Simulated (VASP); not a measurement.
Level of theory: PBE GGA with D3 dispersion (Becke-Johnson damping), VASP's PBE PAW potentials (set 64) (plane waves; VASP).

Input for VASP

**INCAR**
```
SYSTEM = HgS
PREC = Accurate
ENCUT = 520
EDIFF = 1E-7
NELM = 100
ALGO = Normal
LREAL = .FALSE.
LASPH = .TRUE.
ISMEAR = 0
SIGMA = 0.05
GGA = PE
IVDW = 12
LMAXMIX = 6
LWAVE = .FALSE.
LCHARG = .FALSE.
LORBIT = 11
ICHARG = 11
```

**KPOINTS**
```
k-points along high-symmetry lines
15
Line-mode
Reciprocal
  0.000000   0.000000   0.000000 ! GAMMA
 -0.500000  -0.500000   0.000000 ! X

 -0.500000  -0.500000   0.000000 ! X
 -0.375000  -0.375000   0.250000 ! U

 -0.375000  -0.000000   0.375000 ! K
  0.000000   0.000000   0.000000 ! GAMMA

  0.000000   0.000000   0.000000 ! GAMMA
 -0.000000  -0.000000   0.500000 ! L

 -0.000000  -0.000000   0.500000 ! L
 -0.500000  -0.250000   0.250000 ! W

 -0.500000  -0.250000   0.250000 ! W
 -0.500000  -0.500000   0.000000 ! X
```

**POSCAR**
```
HgS
1
    0.0000000000     2.9628039291     2.9628039291
    2.9628039291     0.0000000000     2.9628039291
    2.9628039291     2.9628039291     0.0000000000
Hg S
1 1
Direct
  0.0000000000   0.0000000000   0.0000000000
  0.2500000000   0.2500000000   0.2500000000
```

POTCAR, in this order: Hg S (PBE.64 set). Program: vasp_std. Read from the step before: CHGCAR.

The run wrote:

**OSZICAR**
```
       N       E                     dE             d eps       ncg     rms          rms(c)
DAV:   1     0.116789818703E+03    0.11679E+03   -0.89501E+03  2348   0.125E+03
DAV:   2     0.112611994420E+01   -0.11566E+03   -0.11012E+03  2670   0.292E+02
DAV:   3    -0.374147740181E+01   -0.48676E+01   -0.48337E+01  2810   0.606E+01
DAV:   4    -0.377881715918E+01   -0.37340E-01   -0.37322E-01  2650   0.549E+00
DAV:   5    -0.377935560730E+01   -0.53845E-03   -0.53844E-03  2835   0.647E-01
DAV:   6    -0.377936704254E+01   -0.11435E-04   -0.11435E-04  2765   0.881E-02
DAV:   7    -0.377936734614E+01   -0.30360E-06   -0.30380E-06  2810   0.134E-02
DAV:   8    -0.377936735465E+01   -0.85092E-08   -0.84501E-08  2190   0.215E-03
   1 F= -.43943306E+01 E0= -.43927103E+01  d E =-.324065E-02
```

**OUTCAR**
```
 val. band max:        1.7554708176   @ k =   0.0000   0.0000   0.0000

 cond. band min:       1.9021177368   @ k =   0.0000   0.0000   0.0357



 k-point     1 :       0.0000    0.0000    0.0000
  band No.  band energies     occupation
      1     -11.2481      2.00000
      2      -5.1150      2.00000
      3      -5.1150      2.00000
      4      -5.1150      2.00000
      5      -4.2781      2.00000
      6      -4.2781      2.00000
      7       1.2620      2.00000
      8       1.7555      1.49476
      9       1.7555      1.49476
     10       1.7555      1.49476
     11       7.8371      0.00000
     12       7.8371      0.00000
     13       7.8371      0.00000

 k-point     2 :      -0.0357   -0.0357    0.0000
  band No.  band energies     occupation
      1     -11.2402      2.00000
      2      -5.1157      2.00000
      3      -5.1094      2.00000
      4      -5.1094      2.00000
      5      -4.2807      2.00000
      6      -4.2764      2.00000
      7       1.0617      2.00000
      8       1.7231      1.88640
      9       1.7231      1.88640
     10       1.9641      0.00000
     11       7.7443      0.00000
     12       7.8748      0.00000
     13       7.8748      0.00000

 k-point     3 :      -0.0714   -0.0714    0.0000
  band No.  band energies     occupation
      1     -11.2167      2.00000
      2      -5.1174      2.00000
      3      -5.0927      2.00000
      4      -5.0927      2.00000
      5      -4.2882      2.00000
      6      -4.2711      2.00000
      7       0.7303      2.00000
      8       1.6290      1.99998
      9       1.6290      1.99998
     10       2.3189      0.00000
     11       7.5027      0.00000
     12       7.9854      0.00000
     13       7.9854      0.00000

 k-point     4 :      -0.1071   -0.1071    0.0000
  band No.  band energies     occupation
      1     -11.1786      2.00000
      2      -5.1187      2.00000
      3      -5.0652      2.00000
      4      -5.0652      2.00000
...
```

The density is held fixed in this step, so its total energy and stress have no physical meaning. Unless said otherwise, spin-orbit coupling is left out, though it shifts the bands of the heavy elements here.

The compound is HgS in the zinc blende structure, metacinnabar; cinnabar is the stable form. It was relaxed first.
